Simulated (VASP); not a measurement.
# Adsorption sites of OH on Cu(111)

Where does OH sit on Cu(111), and how strongly does it bind?

Calculated with VASP 6.6.1; PBE; plane waves and PAW (Cu), in the first sound run; inputs show where later runs differ.

Most raw output is cut from this account.

## (1) The starting structure

Symmetry: Fm-3m, No. 225, cubic system. Conventional cell: a = 3.610 Å, b = 3.610 Å, c = 3.610 Å, α = 90.00°, β = 90.00°, γ = 90.00°. Nearest to Cu lie 12 Cu at 2.55 Å.

Coordinates:

```xyz
1
Lattice="0.0000 1.8050 1.8050 1.8050 0.0000 1.8050 1.8050 1.8050 0.0000" Properties=species:S:1:pos:R:3 pbc="T T T"
Cu    0.0000    0.0000    0.0000
```

## (2) The bulk reference, job relaxation, k-mesh 18×18×18

The bulk crystal is relaxed first, so that the slabs are cut at this functional's lattice.

INCAR

```
SYSTEM = Cu
PREC = Accurate
ENCUT = 570
EDIFF = 1E-06
NELM = 120
ISMEAR = 1
SIGMA = 0.15
LREAL = .FALSE.
ALGO = Normal
GGA = PE
NBANDS = 11
LASPH = .TRUE.
LORBIT = 11
LWAVE = .FALSE.
LCHARG = .FALSE.
KPAR = 4
IBRION = 2
NSW = 30
ISIF = 3
EDIFFG = -0.01
POTIM = 0.4
```

POSCAR

```
Cu
1.0
    0.0000000000      1.8050000000      1.8050000000
    1.8050000000      0.0000000000      1.8050000000
    1.8050000000      1.8050000000      0.0000000000
Cu
1
Direct
    0.0000000000      0.0000000000      0.0000000000
```

KPOINTS

```
Automatic mesh
0
Gamma
18 18 18
0 0 0
```

The projector-augmented-wave data sets are Cu (PBE family, release 64).

The run is started by

```sh
> mpirun -np 4 vasp_std
```

Elapsed: 7.4 s, on 4 MPI ranks of Intel Xeon 6975P-C (Granite Rapids), shared host; peak memory 0.58 GiB; 26 s of CPU time.

This run has no spin polarisation. Its electron count is odd, so without a moment it is a metal by construction. The run keeps the 48 symmetry operations of its start, so it cannot find a distortion of lower symmetry.

Relaxation path:

```csv
step,energy less that of the first step (eV),largest force (eV/Å),pressure (GPa),volume (Å³)
1,0.0000,0.0000,3.18,11.76
2,-0.0023,0.0000,-0.71,12.08
3,-0.0025,0.0000,0.00,12.02
```

| conventional cell, symmetrised | before | after | change |
| --- | --- | --- | --- |
| a (Å) | 3.610 | 3.636 | +0.7 % |
| b (Å) | 3.610 | 3.636 | +0.7 % |
| c (Å) | 3.610 | 3.636 | +0.7 % |
| volume (Å³/atom) | 11.76 | 12.02 | +2.2 % |

The relaxed structure:

```
Cu
1.0
     0.00000    1.81799    1.81799
     1.81799    0.00000    1.81799
     1.81799    1.81799    0.00000
Cu
1
Direct
  0.00000 0.00000 0.00000
```

Numbers from this step:

```
electronic cycles       : 23
electrons               : 11
free energy (TOTEN)     : -3.729 eV
energy at zero smearing : -3.729 eV
Fermi energy            : 7.347 eV
metallic                : yes
```

The run ended after 3 ionic steps, 0.002 eV below its first step, once forces and stress met EDIFFG = -0.01.

Energy at zero smearing: -3.72862 eV.

## (3) The bulk reference, job self-consistent run, k-mesh 22×22×22

INCAR

```
SYSTEM = Cu
PREC = Normal
ENCUT = 440
EDIFF = 1E-06
NELM = 120
ISMEAR = 1
SIGMA = 0.15
LREAL = .FALSE.
ALGO = Fast
GGA = PE
NBANDS = 11
LASPH = .TRUE.
LORBIT = 11
LWAVE = .FALSE.
LCHARG = .FALSE.
KPAR = 4
```

POSCAR

```
Cu
1.0
    0.0000000000      1.8179853143      1.8179853143
    1.8179853143      0.0000000000      1.8179853143
    1.8179853143      1.8179853143      0.0000000000
Cu
1
Direct
    0.0000000000      0.0000000000      0.0000000000
```

KPOINTS

```
Automatic mesh
0
Gamma
22 22 22
0 0 0
```

The run is started by

```sh
> mpirun -np 4 vasp_std
```

Elapsed: 2.8 s, on 4 MPI ranks; peak memory 0.51 GiB.

This step gave:

```yaml
electronic_cycles: 13
free_energy_toten: -3.728 eV
energy_at_zero_smearing: -3.728 eV
fermi_energy: 7.358 eV
```

Energy at zero smearing: -3.72837 eV.

The run ends at a pressure of -0.70 GPa.

## (4) Relaxing the slab

System of this step: Cu(111). The cell holds 12 atoms: 12 Cu. Cell: a = 5.142 Å, b = 5.142 Å, c = 19.198 Å, α = 90.0°, β = 90.0°, γ = 60.0°. It derives from Cu. 3 layers of fcc Cu, cut at this functional's lattice. Vacuum lies along c.

The free atoms relax, while those held by selective dynamics keep their cut positions.

INCAR

```
SYSTEM = Cu
PREC = Normal
ENCUT = 440
EDIFF = 1E-05
NELM = 120
ISMEAR = 1
SIGMA = 0.15
LREAL = .FALSE.
ALGO = Fast
GGA = PE
NBANDS = 81
LASPH = .TRUE.
LORBIT = 11
LWAVE = .FALSE.
LCHARG = .FALSE.
KPAR = 4
IBRION = 2
NSW = 40
ISIF = 2
EDIFFG = -0.03
POTIM = 0.4
MAXMIX = 40
IDIPOL = 3
LDIPOL = .TRUE.
DIPOL = 0.5 0.5 0.5
```

POSCAR

```
Cu
1.0
    5.1420389754      0.0000000000      0.0000000000
    2.5710194877      4.4531363799      0.0000000000
    0.0000000000      0.0000000000     19.1984572424
Cu
12
Selective dynamics
Direct
    0.1666666700      0.1666666700      0.3906563900  F F F
    0.6666666700      0.1666666700      0.3906563900  F F F
    0.1666666700      0.6666666700      0.3906563900  F F F
    0.6666666700      0.6666666700      0.3906563900  F F F
    0.8333333300      0.3333333300      0.5000000000  T T T
    0.3333333300      0.3333333300      0.5000000000  T T T
    0.8333333300      0.8333333300      0.5000000000  T T T
    0.3333333300      0.8333333300      0.5000000000  T T T
    0.0000000000      0.0000000000      0.6093436100  T T T
    0.5000000000      0.0000000000      0.6093436100  T T T
    0.0000000000      0.5000000000      0.6093436100  T T T
    0.5000000000      0.5000000000      0.6093436100  T T T
```

KPOINTS

```
Automatic mesh
0
Gamma
6 6 1
0 0 0
```

The run is started by

```sh
> mpirun -np 4 vasp_std
```

Elapsed: 2.4 min, on 4 MPI ranks; peak memory 1.5 GiB; 8.9 min of CPU time.

The run keeps the 6 symmetry operations of its start, so it cannot find a distortion of lower symmetry.

Relaxation path:

| step | energy less that of the first step (eV) | largest force (eV/Å) |
| --- | --- | --- |
| 1 | 0.0000 | 0.1077 |
| 2 | -0.0018 | 0.0861 |
| 3 | -0.0055 | 0.0570 |
| 4 | -0.0077 | 0.1480 |
| 5 | -0.0074 | 0.1235 |
| 6 | -0.0090 | 0.1139 |
| 7 | -0.0128 | 0.0823 |
| 8 | -0.0154 | 0.0132 |

The atoms that moved most (Å):

```
atom     dx     dy      dz  length
Cu12  0.000  0.000  -0.078   0.078
Cu11  0.000  0.000  -0.078   0.078
Cu10  0.000  0.000  -0.078   0.078
 Cu9  0.000  0.000  -0.078   0.078
 Cu8  0.000  0.000  -0.038   0.038
 Cu7  0.000  0.000  -0.038   0.038
 Cu6  0.000  0.000  -0.038   0.038
 Cu5  0.000  0.000  -0.038   0.038
```

Final coordinates:

```xyz
12
Lattice="5.1420 0.0000 0.0000 2.5710 4.4531 0.0000 0.0000 0.0000 19.1985" Properties=species:S:1:pos:R:3
Cu    1.2855    0.7422    7.5000
Cu    3.8565    0.7422    7.5000
Cu    2.5710    2.9688    7.5000
Cu    5.1420    2.9688    7.5000
Cu    5.1420    1.4844    9.5609
Cu    2.5710    1.4844    9.5609
Cu    6.4275    3.7109    9.5609
Cu    3.8565    3.7109    9.5609
Cu    0.0000    0.0000   11.6209
Cu    2.5710    0.0000   11.6209
Cu    1.2855    2.2266   11.6209
Cu    3.8565    2.2266   11.6209
```

Numbers from this step:

- electronic cycles: 75
- electrons: 132
- free energy (TOTEN): -40.87 eV
- energy at zero smearing: -40.85 eV
- Fermi energy: -0.6957 eV
- dipole moment: 0, 0, 3.40e-4 e·Å

The run ended after 8 ionic steps, 0.015 eV below its first step, once the forces on the free atoms met EDIFFG = -0.03.

## (5) Potential and states of the slab

A static run writes the electrostatic potential without exchange and correlation (LVHAR), which is flat in the vacuum and gives the level to count from. The dipole correction cancels the field that unlike faces would set up across the vacuum.

INCAR

```
SYSTEM = Cu
PREC = Normal
ENCUT = 440
EDIFF = 1E-06
NELM = 120
ISMEAR = 1
SIGMA = 0.15
LREAL = .FALSE.
ALGO = Fast
GGA = PE
NBANDS = 81
LASPH = .TRUE.
LORBIT = 11
LWAVE = .FALSE.
LCHARG = .FALSE.
KPAR = 4
IDIPOL = 3
LDIPOL = .TRUE.
DIPOL = 0.5 0.5 0.498
LVHAR = .TRUE.
LVACPOTAV = .TRUE.
NEDOS = 1500
```

POSCAR

```
Cu
1.0
    5.1420389754      0.0000000000      0.0000000000
    2.5710194877      4.4531363799      0.0000000000
    0.0000000000      0.0000000000     19.1984572424
Cu
12
Selective dynamics
Direct
    0.1666666700      0.1666666700      0.3906563900  F F F
    0.6666666700      0.1666666700      0.3906563900  F F F
    0.1666666700      0.6666666700      0.3906563900  F F F
    0.6666666700      0.6666666700      0.3906563900  F F F
    0.8333333300      0.3333333300      0.4980034561  T T T
    0.3333333300      0.3333333300      0.4980034561  T T T
    0.8333333300      0.8333333300      0.4980034561  T T T
    0.3333333300      0.8333333300      0.4980034561  T T T
    0.0000000000      0.0000000000      0.6053060315  T T T
    0.5000000000      0.0000000000      0.6053060315  T T T
    0.0000000000      0.5000000000      0.6053060315  T T T
    0.5000000000      0.5000000000      0.6053060315  T T T
```

KPOINTS is that of step 4.

The run is started by

```sh
> mpirun -np 4 vasp_std
```

Wall time 43 s (4 MPI ranks); peak memory 1.4 GiB.

This step gave:

```
electronic cycles                          : 25
Fermi energy                               : -0.6929 eV
dipole moment                              : 0, 0, -4.30e-5 e·Å
vacuum levels                              : 4.002, 4.002 eV
work functions of the upper and lower face : 4.695, 4.695 eV
```

Zero at the Fermi level. Table of planar average of the electrostatic potential by height:

height (Å), planar average of the electrostatic potential (eV) and a bar from the least value:
```
        0        4.7 ##############################
        1        4.7 ##############################
        2        4.7 ##############################
        3        4.7 ##############################
        4        4.7 ##############################
        5        4.6 ##############################
        6        3.8 ############################
        7       -7.9 #####
        8       -8.0 #####
        9       -6.9 #######
       10       -9.6 ##
       11       -5.3 ##########
       12      -10.6 
       13        3.5 ############################
       14        4.6 ##############################
       15        4.7 ##############################
       16        4.7 ##############################
       17        4.7 ##############################
       18        4.7 ##############################
       19        4.7 ##############################
```

Density of states in the PAW spheres, an atom over height of the layer and energy from the Fermi level.

Ten even steps from '_' (0.00 states/eV) to '@' (4.59 states/eV), each cell a mean:
```
______
__..__
______
______
......
@@%%@@
@@##@@
%%==%%
@@%%@@
==++==
--==--
::++::
..--..
__::__
______
______
______
______
______
______
______
______
```
Columns: height of the layer (Å) from 7.5 to 11.6; rows upwards: energy from the Fermi level (eV) from -7.9 to 0.5.

The map of layer states is cut here 0.5 eV above the Fermi level, so it leaves out the states above that.

The vacuum level lies 4.69 eV above the Fermi level at the upper face; both faces agree, as the slab has next to no dipole.

The program found no field-free point at its default tolerance, but its printed level agrees with the flat part of the planar average.

On this mesh the fine structure of the density of states is sampling noise, and high empty states may be cut by the number of bands.

## (6) Relaxing the adsorbate, site ontop

This step: PBE, no spin polarisation; plane waves and PAW (Cu, O, H) (VASP 6.6.1).

System of this step: Cu12HO (Cu(111)). The cell holds 14 atoms: 12 Cu, 1 O and 1 H. Its edges and angles: a = 5.142 Å, b = 5.142 Å, c = 19.198 Å, α = 90.0°, β = 90.0°, γ = 60.0°. It derives from Cu. OH over the ontop site of Cu(111). Vacuum lies along c.

The adsorbate starts over a high-symmetry site, and it relaxes with the upper layers within that symmetry.

INCAR

```
SYSTEM = Cu12HO
PREC = Normal
ENCUT = 440
EDIFF = 1E-05
NELM = 120
ISMEAR = 1
SIGMA = 0.15
LREAL = Auto
ALGO = Fast
GGA = PE
NBANDS = 86
LASPH = .TRUE.
LORBIT = 11
LWAVE = .FALSE.
LCHARG = .FALSE.
KPAR = 4
IBRION = 2
NSW = 50
ISIF = 2
EDIFFG = -0.03
POTIM = 0.4
MAXMIX = 40
IDIPOL = 3
LDIPOL = .TRUE.
DIPOL = 0.5 0.5 0.531
```

POSCAR

```
Cu12HO
1.0
    5.1420389754      0.0000000000      0.0000000000
    2.5710194877      4.4531363799      0.0000000000
    0.0000000000      0.0000000000     19.1984572424
Cu O H
12 1 1
Selective dynamics
Direct
    0.1666666700      0.1666666700      0.3906563900  F F F
    0.6666666700      0.1666666700      0.3906563900  F F F
    0.1666666700      0.6666666700      0.3906563900  F F F
    0.6666666700      0.6666666700      0.3906563900  F F F
    0.8333333300      0.3333333300      0.4980034600  T T T
    0.3333333300      0.3333333300      0.4980034600  T T T
    0.8333333300      0.8333333300      0.4980034600  T T T
    0.3333333300      0.8333333300      0.4980034600  T T T
    0.0000000000      0.0000000000      0.6053060300  T T T
    0.5000000000      0.0000000000      0.6053060300  T T T
    0.0000000000      0.5000000000      0.6053060300  T T T
    0.5000000000      0.5000000000      0.6053060300  T T T
    0.0000000000      0.0000000000      0.7042723200  T T T
    0.0000000000      0.0000000000      0.7553180900  T T T
```

KPOINTS is that of step 5.

Potentials, in the order of the species: Cu, O and H (PBE family, release 64).

The run is started by

```sh
> mpirun -np 4 vasp_std
```

Elapsed: 3.9 min, on 4 MPI ranks; peak memory 1.6 GiB; 15 min of CPU time.

Its electron count is odd, so without a moment it is a metal by construction.

Step by step (22 of 27):

```csv
step,energy less that of the first step (eV),largest force (eV/Å)
1,0.0000,0.6690
2,-0.0182,0.8319
3,-0.0183,0.8813
5,-0.0275,0.0973
6,-0.0275,0.0983
7,-0.0279,0.0780
8,-0.0287,0.0515
10,-0.0292,0.0677
11,-0.0291,0.0726
12,-0.0291,0.0693
13,-0.0291,0.0711
15,-0.0292,0.0638
16,-0.0292,0.0592
17,-0.0294,0.0514
18,-0.0295,0.0575
20,-0.0295,0.0681
21,-0.0296,0.0587
22,-0.0297,0.0417
23,-0.0299,0.0309
25,-0.0298,0.0499
26,-0.0298,0.0465
27,-0.0299,0.0259
```

The atoms that moved most (Å):

```csv
atom,dx,dy,dz,length
Cu9,0.000,0.000,0.053,0.053
Cu8,-0.005,0.003,0.020,0.021
Cu5,0.000,-0.006,0.020,0.021
Cu7,0.005,0.003,0.020,0.021
H14,0.000,0.000,-0.018,0.018
Cu6,0.000,0.000,0.010,0.010
Cu12,-0.001,-0.001,0.006,0.006
Cu11,0.001,-0.001,0.006,0.006
```

The relaxed structure:

```xyz
14
Lattice="5.1420 0.0000 0.0000 2.5710 4.4531 0.0000 0.0000 0.0000 19.1985" Properties=species:S:1:pos:R:3
Cu    1.2855    0.7422    7.5000
Cu    3.8565    0.7422    7.5000
Cu    2.5710    2.9688    7.5000
Cu    5.1420    2.9688    7.5000
Cu    5.1420    1.4787    9.5806
Cu    2.5710    1.4844    9.5711
Cu    6.4325    3.7138    9.5806
Cu    3.8516    3.7138    9.5806
Cu    0.0000    0.0000   11.6744
Cu    2.5710    0.0012   11.6270
Cu    1.2866    2.2260   11.6270
Cu    3.8555    2.2260   11.6270
O     0.0000    0.0000   13.5162
H     0.0000    0.0000   14.4829
```

Numbers from this step:

| Property | Result |
| --- | --- |
| electronic cycles | 138 |
| electrons | 139 |
| free energy (TOTEN) | -50.6485 eV |
| energy at zero smearing | -50.6406 eV |
| Fermi energy | -0.5605 eV |
| dipole moment | 0, 0, -0.05645 e·Å |

The run ended after 27 ionic steps, 0.030 eV below its first step, once the forces on the free atoms met EDIFFG = -0.03.

VASP counts the dipole in electrons times Å, so a positive number points the physical dipole along −c.

## (7) Potential and states with the adsorbate, site ontop

A static run like the clean slab's shows how the vacuum level shifts, by charge transfer, by any dipole of the adsorbate and by the slab's own rearrangement.

INCAR

```
SYSTEM = Cu12HO
PREC = Normal
ENCUT = 440
EDIFF = 1E-06
NELM = 120
ISMEAR = 1
SIGMA = 0.15
LREAL = Auto
ALGO = Fast
GGA = PE
NBANDS = 86
LASPH = .TRUE.
LORBIT = 11
LWAVE = .FALSE.
LCHARG = .FALSE.
KPAR = 4
IDIPOL = 3
LDIPOL = .TRUE.
DIPOL = 0.5 0.5 0.532
LVHAR = .TRUE.
LVACPOTAV = .TRUE.
NEDOS = 1500
```

POSCAR

```
Cu12HO
1.0
    5.1420389754      0.0000000000      0.0000000000
    2.5710194877      4.4531363799      0.0000000000
    0.0000000000      0.0000000000     19.1984572424
Cu O H
12 1 1
Selective dynamics
Direct
    0.1666666700      0.1666666700      0.3906563900  F F F
    0.6666666700      0.1666666700      0.3906563900  F F F
    0.1666666700      0.6666666700      0.3906563900  F F F
    0.6666666700      0.6666666700      0.3906563900  F F F
    0.8339763741      0.3320472417      0.4990319943  T T T
    0.3333333300      0.3333333300      0.4985356341  T T T
    0.8339763741      0.8339763741      0.4990319943  T T T
    0.3320472417      0.8339763741      0.4990319943  T T T
    0.0000000000      0.0000000000      0.6080909989  T T T
    0.4998637136      0.0002725728      0.6056200915  T T T
    0.0002725728      0.4998637136      0.6056200915  T T T
    0.4998637136      0.4998637136      0.6056200915  T T T
    0.0000000000      0.0000000000      0.7040241380  T T T
    0.0000000000      0.0000000000      0.7543789490  T T T
```

KPOINTS is that of step 6.

The run is started by

```sh
> mpirun -np 4 vasp_std
```

It took 40 s on 4 MPI ranks; peak memory 1.4 GiB.

This step gave:

| Property | Result |
| --- | --- |
| electronic cycles | 29 |
| free energy (TOTEN) | -50.6484 eV |
| energy at zero smearing | -50.6405 eV |
| Fermi energy | -0.5622 eV |
| dipole moment | 0, 0, -0.05545 e·Å |
| vacuum levels | 3.861, 4.296 eV |
| work functions of the upper and lower face | 4.423, 4.858 eV |

Zero at the Fermi level. Planar average of the electrostatic potential against height:

```csv
height (Å),planar average of the electrostatic potential (eV)
0.0,4.43
0.5,4.58
1.0,4.86
1.5,4.86
2.0,4.86
2.5,4.86
3.0,4.86
3.5,4.86
4.0,4.86
4.5,4.84
5.0,4.79
5.5,4.61
6.0,3.95
6.5,1.80
7.0,-7.96
7.5,-14.7
8.0,-8.00
8.5,0.290
9.0,-6.49
9.5,-14.8
10.0,-9.96
10.5,-0.212
11.0,-4.87
11.5,-14.1
12.0,-11.1
12.5,0.0183
13.0,3.19
13.5,2.46
14.0,3.96
14.5,4.00
15.0,4.26
15.5,4.39
16.0,4.42
16.5,4.42
17.0,4.42
17.5,4.42
18.0,4.42
18.5,4.43
19.0,4.43
```

Density of states in the PAW spheres, an atom over height of the layer and energy from the Fermi level.

Ten even steps from '0' (0.01 states/eV) to '9' (4.80 states/eV), each cell a mean:
```
000000
110100
000000
000210
112630
879510
969300
747300
978700
454510
343710
252300
131100
010000
000000
000000
000000
000000
000000
000020
000120
000000
```
Columns: height of the layer (Å) from 7.5 to 14.5 (not evenly spaced); rows upwards: energy from the Fermi level (eV) from -7.9 to 0.5.

The map of layer states is cut here 0.5 eV above the Fermi level, so it leaves out the states above that.

At the end the adsorbate's closest contact with the slab is O-Cu at 1.84 Å, nearly straight above the slab's atom, and its lowest atom lies 1.84 Å above the highest atom of the slab.

The vacuum level lies 4.42 eV above the Fermi level at the upper face; the two faces differ by 0.44 eV, the step that the slab's dipole of -0.055 e·Å makes.

VASP counts the dipole in electrons times Å, so a positive number points the physical dipole along −c.

The program found no field-free point at its default tolerance, but its printed level agrees with the flat part of the planar average.

On this mesh the fine structure of the density of states is sampling noise, and high empty states may be cut by the number of bands.

(Continued in part 2 of 2.)

[Lines on the potential files, build, host, timing and source positions are cut from VASP's logs without a mark.]

[Logs are printed without paths, hosts, clocks, repeated set-up lines and the standing remarks that a program may print on its own settings, such as how far it seeks lower states.]

[Hosts, paths, dates, database ids (printed as entryN), source tags and the programs' standing remarks are cut or masked in the printed files.]

[Runs that stopped without an error message from VASP are left out.]

[In band tables of VASP the shares of atoms and orbitals are scaled to a sum of 1 inside the atoms' spheres.]
